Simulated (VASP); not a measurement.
Here is the system:

```
CELL_PARAMETERS angstrom
      0.00000     7.83395     7.83395
      7.83395     0.00000     7.83395
      7.83395     7.83395     0.00000
ATOMIC_POSITIONS crystal
  Mg 0.00000 0.00000 0.00000
  Mg 0.00000 0.00000 0.33333
  Mg 0.00000 0.00000 0.66667
  Mg 0.00000 0.33333 0.00000
  Mg 0.00000 0.33333 0.33333
  Mg 0.00000 0.33333 0.66667
  Mg 0.00000 0.66667 0.00000
  Mg 0.00000 0.66667 0.33333
  Mg 0.00000 0.66667 0.66667
  Mg 0.33333 0.00000 0.00000
  Mg 0.33333 0.00000 0.33333
  Mg 0.33333 0.00000 0.66667
  Mg 0.33333 0.33333 0.00000
  Mg 0.33333 0.33333 0.33333
  Mg 0.33333 0.66667 0.00000
  Mg 0.33333 0.66667 0.33333
  Mg 0.33333 0.66667 0.66667
  Mg 0.66667 0.00000 0.00000
  Mg 0.66667 0.00000 0.33333
  Mg 0.66667 0.00000 0.66667
  Mg 0.66667 0.33333 0.00000
  Mg 0.66667 0.33333 0.33333
  Mg 0.66667 0.33333 0.66667
  Mg 0.66667 0.66667 0.00000
  Mg 0.66667 0.66667 0.33333
  Mg 0.66667 0.66667 0.66667
  S  0.16667 0.16667 0.16667
  S  0.16667 0.16667 0.50000
  S  0.16672 0.16236 0.83837
  S  0.16667 0.50000 0.16667
  S  0.16516 0.49804 0.50659
  S  0.16706 0.50223 0.83712
  S  0.16667 0.83333 0.16667
  S  0.16667 0.83333 0.50000
  S  0.16667 0.83333 0.83333
  S  0.50000 0.16667 0.16667
  S  0.49855 0.16226 0.49966
  S  0.50277 0.16809 0.83620
  S  0.50000 0.50000 0.16667
  S  0.49809 0.50448 0.49822
  S  0.50000 0.50000 0.83333
  S  0.50000 0.83333 0.16667
  S  0.50000 0.83333 0.50000
  S  0.50000 0.83333 0.83333
  S  0.83333 0.16667 0.16667
  S  0.83333 0.16667 0.50000
  S  0.83333 0.16667 0.83333
  S  0.83333 0.50000 0.16667
  S  0.83333 0.50000 0.50000
  S  0.83333 0.50000 0.83333
  S  0.83333 0.83333 0.16667
  S  0.83333 0.83333 0.50000
  S  0.83333 0.83333 0.83333
```
Cell charge -1.

Calculation: PBE GGA, VASP's PBE PAW potentials (set 64) (plane waves; VASP 6.6.1). Settings: PREC = Normal, LREAL = Auto, ISYM = 0, NELECT = 215.0, EDIFF = 1E-5, 400 eV cut-off, 1×1×1 Γ-centred mesh, Gaussian smearing of 0.050 eV, potentials Mg S. The cell's moment is fixed (NUPDOWN = 1).

The cell is charged, with a uniform compensating background. The supercell is sampled at Γ alone, which is coarse: total energies, pressure and levels can be off, energies of defects by several tenths of an eV. The run has a spin-polarised start.

Question: The ions are relaxed. What does this cell relax into?

Answer: 
```
CELL_PARAMETERS angstrom
      0.00000     7.83395     7.83395
      7.83395     0.00000     7.83395
      7.83395     7.83395     0.00000
ATOMIC_POSITIONS crystal
  Mg 0.00057 0.00034 0.99991
  Mg 0.99932 0.99941 0.33283
  Mg 0.99929 0.99950 0.66850
  Mg 0.00648 0.33338 0.99392
  Mg 0.99929 0.33516 0.33285
  Mg 0.00643 0.33281 0.66744
  Mg 0.00036 0.66632 0.99995
  Mg 0.00092 0.66544 0.33487
  Mg 0.00635 0.66026 0.66740
  Mg 0.33371 0.00635 0.99389
  Mg 0.33505 0.99945 0.33286
  Mg 0.33307 0.00611 0.66716
  Mg 0.33345 0.33342 0.99411
  Mg 0.33313 0.33324 0.34028
  Mg 0.33152 0.66731 0.00072
  Mg 0.33305 0.66030 0.33999
  Mg 0.33318 0.66039 0.66692
  Mg 0.66634 0.00062 0.99953
  Mg 0.66612 0.00031 0.33404
  Mg 0.66010 0.00652 0.66696
  Mg 0.66722 0.33159 0.00073
  Mg 0.65982 0.33326 0.34005
  Mg 0.66035 0.33368 0.66656
  Mg 0.66723 0.66720 0.00077
  Mg 0.66599 0.66608 0.33391
  Mg 0.66733 0.66728 0.66498
  S  0.16630 0.16643 0.16779
  S  0.16616 0.16627 0.50010
  S  0.15935 0.15880 0.84157
  S  0.16820 0.49833 0.16747
  S  0.15945 0.50665 0.49398
  S  0.15912 0.50770 0.84153
  S  0.16819 0.83286 0.16740
  S  0.16617 0.83425 0.49997
  S  0.16833 0.83352 0.83186
  S  0.49842 0.16827 0.16697
  S  0.50725 0.15878 0.49291
  S  0.50772 0.15952 0.84089
  S  0.49997 0.50032 0.16606
  S  0.50715 0.50759 0.49257
  S  0.50039 0.50044 0.83369
  S  0.49834 0.83350 0.16660
  S  0.49847 0.83316 0.50159
  S  0.50047 0.83246 0.83384
  S  0.83306 0.16820 0.16709
  S  0.83409 0.16638 0.49963
  S  0.83357 0.16837 0.83180
  S  0.83305 0.49841 0.16698
  S  0.83333 0.49835 0.50179
  S  0.83253 0.50020 0.83403
  S  0.83354 0.83310 0.16666
  S  0.83343 0.83309 0.50176
  S  0.83331 0.83343 0.83180
```
Cell charge -1. The cell ends with 1.00 μB, on the first 30 sites 0.00 0.00 0.00 0.00 0.00 0.00 0.00 0.00 0.00 0.00 0.00 0.00 0.00 0.00 0.00 0.00 0.00 0.00 0.00 0.00 0.00 0.00 0.00 0.00 0.00 0.00 0.02 0.02 0.04 0.02 μB.

Question: How much energy does the relaxation gain?

Answer: The energy (σ→0) changes by -7.8 meV/atom, in 11 ionic steps.

The cell is a supercell of rocksalt MgS, the stable phase, with a defect: vac_Mg, charge -1. The hole is spread over many S sites. PBE tends to spread holes too far, and a hybrid functional may localise it and relax the ions differently.
